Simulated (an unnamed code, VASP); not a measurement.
# GaN in two plane-wave programs, part 2 of 2

Aim: how closely do two programs agree when they are given the same cell, functional and k mesh? The structure shown is the end of the unnamed-code relaxation below.

VASP 6.6.1 and the unnamed code.

So far. Step 3 (VASP: single point, PBEsol, pair 1): The run ends at a pressure of 2.02 GPa.

### Step 6. VASP: single point, PBEsol, pair 2

Level of this step: PBEsol; plane waves and PAW (Ga_d, N) (VASP).

The same cell, functional, mesh and smearing now go to VASP, with its own data sets.

Input file INCAR:

```
SYSTEM = GaN
PREC = Accurate
ENCUT = 600
EDIFF = 1E-06
NELM = 120
ISMEAR = -1
SIGMA = 0.02
LREAL = .FALSE.
ALGO = Normal
GGA = PS
NBANDS = 24
LORBIT = 11
LWAVE = .FALSE.
LCHARG = .FALSE.
ISIF = 2
LASPH = .TRUE.
GGA_COMPAT = .FALSE.
EFERMI = MIDGAP
KPAR = 2
```

Input file POSCAR:

```
GaN
1.0
    3.0156046116      0.0000000000      0.0000000000
    0.0000000000      3.0156046116      0.0000000000
    0.0000000000      0.0000000000      4.0935105800
Ga N
2 2
Direct
    0.0000000000      0.0000000000      0.0000000000
    0.5000000000      0.5000000000      0.5000000000
    0.0000000000      0.0000000000      0.5000000000
    0.5000000000      0.5000000000      0.0000000000
```

Input file KPOINTS:

```
Automatic mesh
0
Gamma
9 9 7
0 0 0
```

PAW data sets: Ga_d and N (PBE family, release 64).

Launch:

```console
$ mpirun -np 2 vasp_std
```

Numbers of over 12 decimals in the logs are rounded to 6 here.

The program printed:

```text
[banner, memory and clock lines left out]
running    2 mpi-ranks, on    1 nodes
[...]
[... a notice as in an earlier step ...]

 LDA part: xc-table for (Slater+PW92), standard interpolation
 POSCAR, INCAR and KPOINTS ok, starting setup
[...]
entering main loop
       N       E                     dE             d eps       ncg     rms          rms(c)
DAV:   1     0.259642789631E+03    0.25964E+03   -0.19726E+04  3360   0.317E+03
DAV:   2     0.180564078567E+01   -0.25784E+03   -0.24751E+03  3128   0.528E+02
DAV:   3    -0.268688237968E+02   -0.28674E+02   -0.28343E+02  3288   0.143E+02
DAV:   4    -0.277804224521E+02   -0.91160E+00   -0.90898E+00  3728   0.272E+01
[...]
DAV:  11    -0.244934668036E+02    0.84106E-05   -0.18805E-04  4536   0.313E-01    0.919E-03
DAV:  12    -0.244934669292E+02   -0.12561E-06   -0.23689E-05  4600   0.936E-02    0.690E-03
DAV:  13    -0.244934676238E+02   -0.69466E-06   -0.35227E-06  3408   0.147E-02
   1 F= -.24493468E+02 E0= -.24493467E+02  d E =-.308918E-06
```

From OUTCAR (step 6):

```text
  Total        0.0581869      0.0581869      2.0272138      0.0000000      0.0000000      0.0000000
  in kB        2.5043256      2.5043256     87.2499992      0.0000000      0.0000000      0.0000000
  external PRESSURE =      30.7528834 kB  Pullay stress =       0.0000000 kB

 POSITION                                       TOTAL-FORCE (eV/Angst)
 -----------------------------------------------------------------------------------
      0.00000      0.00000      0.00000         0.000000      0.000000      0.000000
      1.50780      1.50780      2.04676        -0.000000     -0.000000     -0.000000
      0.00000      0.00000      2.04676         0.000000      0.000000      0.000000
      1.50780      1.50780      0.00000        -0.000000     -0.000000      0.000000
 -----------------------------------------------------------------------------------
    total drift:                                0.000000      0.000000     -0.000000

  FREE ENERGIE OF THE ION-ELECTRON SYSTEM (eV)
  ---------------------------------------------------
  free  energy   TOTEN  =       -24.4934676238 eV

  energy  without entropy=      -24.4934673149  energy(sigma->0) =      -24.49346747

[... 1 part as in an earlier step ...]

[... 2 further parts left out ...]
[key lines of the parts left out:]
E-fermi :   8.1272
```

The run ends at a pressure of 3.08 GPa.

### Step 7. Side by side

Compared:

| quantity | unnamed code | VASP | difference |
| --- | --- | --- | --- |
| pressure (GPa) | 2.90 | 3.08 | -0.18 |
| gap on the k mesh (eV) | 0.398 | 0.385 | +0.013 |

A gap on the mesh is an upper bound, since the band edges may lie between its points.

### Step 8. The unnamed code: relaxation, PBEsol

This run makes the geometry at which the two programs are then compared. The cell compared in this pair holds 37.87 Å³, against 37.23 Å³ for the pair before.

The structure compared here is the end of the unnamed-code relaxation.

Input file input.yaml:

```yaml
crystal:
  lattice:
    - [2.969150645, 0.0, 0.0]
    - [0.0, 2.969150645, 0.0]
    - [0.0, 0.0, 4.30451628]
  atoms:
    - { symbol: Ga, position: [0.0, 0.0, 0.0] }
    - { symbol: Ga, position: [0.5, 0.5, 0.5] }
    - { symbol: "N", position: [1.0, 0.0, 0.5] }
    - { symbol: "N", position: [0.5, 0.5, 1.0] }
kpoints:
  mp_grid: { grid: [9, 9, 7] }
scf:
  occupations: { method: fermi_dirac, width: 0.02 }
hamiltonian:
  xc: pbesol
  pseudopotentials: { kind: paw, paw: { folder: soft_1 }, xc_functional: pbe }
basis:
  ecutwfc: 600
output:
  forces: true
  stress: true
  write_density: true
  write_potential: true
  elf: true
  volumetric_format: npy
relax:
  f_tol: 0.005
  max_steps: 70
  cell: { stress_tol: 0.02, p_target: 0, fix: [c, alpha, beta, gamma] }
```

Launch:

```console
$ dft run input.yaml --threads 4 --pin off --max-ram 10240MiB --backend cpu --events-out ev --progress --plain --runs-dir out
```

The program printed:

```text
[...]
Crystal: 4 atoms, lattice volume = 37.948 Å³
Basis set: ecut = 600 eV, 1261 PW (Γ), exchange–correlation on 48×48×72 points (8 copies of the dense FFT grid, shifted against one another)
Bands: 22, of which v1, the nominal top of the filled ones, is band 18 counted from 1 (17 counted from 0)
Symmetry: 32 space group operations
[...]
k-points: 60 of 567
[...]
--- Relaxed structure (3 steps of the walk, 3 accepted, 1 SCFs on fresh bases) ---
[...]
cell:  # Å, volume = 37.8704 Å³
    - [2.966113, 0.0, 0.0]
    - [0.0, 2.966113, 0.0]
    - [0.0, 0.0, 4.30451628]
  atoms:
    - { symbol: Ga, position: [0, 0, 0] }
    - { symbol: Ga, position: [0.500000, 0.500000, 0.500000] }
    - { symbol: N, position: [1.000000, 0, 0.500000] }
    - { symbol: N, position: [0.500000, 0.500000, 1.000000] }
[key lines of the parts left out:]
SCF converged after 8 iterations
Free energy (F): -8243.985105 eV
Fermi energy:    13.329420 eV
P = ⅓ Tr σ = -1.5234 GPa (-15.234 kbar)
```

Together with a second run for the bands (not shown), it took 7.5 s on 4 threads of Arm Neoverse V1, shared host.

### Step 9. VASP: single point, PBEsol, pair 3

The same cell, functional, mesh and smearing now go to VASP, with its own data sets.

INCAR is that of step 6.

Input file POSCAR:

```
GaN
1.0
    2.9661126090      0.0000000000      0.0000000000
    0.0000000000      2.9661126090      0.0000000000
    0.0000000000      0.0000000000      4.3045162800
Ga N
2 2
Direct
    0.0000000000      0.0000000000      0.0000000000
    0.5000000000      0.5000000000      0.5000000000
    0.0000000000      0.0000000000      0.5000000000
    0.5000000000      0.5000000000      0.0000000000
```

KPOINTS is that of step 6.

Launch:

```console
$ mpirun -np 2 vasp_std
```

The program printed:

```text
[... set-up lines as in an earlier step ...]
 entering main loop
       N       E                     dE             d eps       ncg     rms          rms(c)
DAV:   1     0.257296578896E+03    0.25730E+03   -0.19772E+04  3320   0.314E+03
DAV:   2     0.183821875487E+01   -0.25546E+03   -0.24482E+03  3184   0.523E+02
DAV:   3    -0.268008695454E+02   -0.28639E+02   -0.28294E+02  3256   0.142E+02
DAV:   4    -0.277446928670E+02   -0.94382E+00   -0.94082E+00  3856   0.278E+01
[...]
DAV:  11    -0.245136101190E+02    0.64521E-05   -0.19313E-04  4616   0.299E-01    0.112E-02
DAV:  12    -0.245136106830E+02   -0.56396E-06   -0.18811E-05  4016   0.556E-02    0.574E-03
DAV:  13    -0.245136108424E+02   -0.15942E-06   -0.39165E-06  3584   0.297E-02
   1 F= -.24513611E+02 E0= -.24513611E+02  d E =-.179356E-08
```

From OUTCAR (step 9):

```text
  Total        0.0379767      0.0379767     -1.0285374      0.0000000      0.0000000      0.0000000
  in kB        1.6066756      1.6066756    -43.5142024      0.0000000      0.0000000      0.0000000
  external PRESSURE =     -13.4336171 kB  Pullay stress =       0.0000000 kB

 POSITION                                       TOTAL-FORCE (eV/Angst)
 -----------------------------------------------------------------------------------
      0.00000      0.00000      0.00000         0.000000     -0.000000     -0.000000
      1.48306      1.48306      2.15226        -0.000000      0.000000      0.000000
      0.00000      0.00000      2.15226         0.000000     -0.000000     -0.000000
      1.48306      1.48306      0.00000        -0.000000     -0.000000     -0.000000
 -----------------------------------------------------------------------------------
    total drift:                                0.000000      0.000000     -0.000000

  FREE ENERGIE OF THE ION-ELECTRON SYSTEM (eV)
  ---------------------------------------------------
  free  energy   TOTEN  =       -24.5136108424 eV

  energy  without entropy=      -24.5136108406  energy(sigma->0) =      -24.51361084

[... 1 part as in an earlier step ...]

[... 2 further parts left out ...]
[key lines of the parts left out:]
E-fermi :   8.0753
```

The run ends at a pressure of -1.34 GPa.

### Step 10. Differences

Both answers:

| quantity | unnamed code | VASP | difference |
| --- | --- | --- | --- |
| pressure (GPa) | -1.52 | -1.34 | -0.18 |
| gap on the k mesh (eV) | 0.636 | 0.625 | +0.011 |

A gap on the mesh is an upper bound, since the band edges may lie between its points.

### Step 11. Outcome

| Item | Value |
| --- | --- |
| difference in gap on the k mesh (single point, PBEsol, pair 1) | 0.012 eV |
| difference in gap on the k mesh (single point, PBEsol, pair 2) | 0.013 eV |
| difference in gap on the k mesh (single point, PBEsol, pair 3) | 0.011 eV |

What this shows: The difference in gap on the k mesh is 0.013 eV (single point, PBEsol, pair 2), within the 0.08 eV picked in this series as the mark of a large difference. 3 further pairs of this series are not shown here. Such differences can come from data sets, numerical settings and the points named under the comparisons, not from the functional's error against experiment.

[Lines on the potential files, build, host, timing and source positions are cut from VASP's logs without a mark.]

[Logs are printed without paths, hosts, clocks, repeated set-up lines and the standing remarks that a program may print on its own settings, such as how far it seeks lower states.]

[Hosts, paths, dates, database ids (printed as entryN), source tags and the programs' standing remarks are cut or masked in the printed files.]

[VASP runs that did not converge can be left out without a line of their own.]
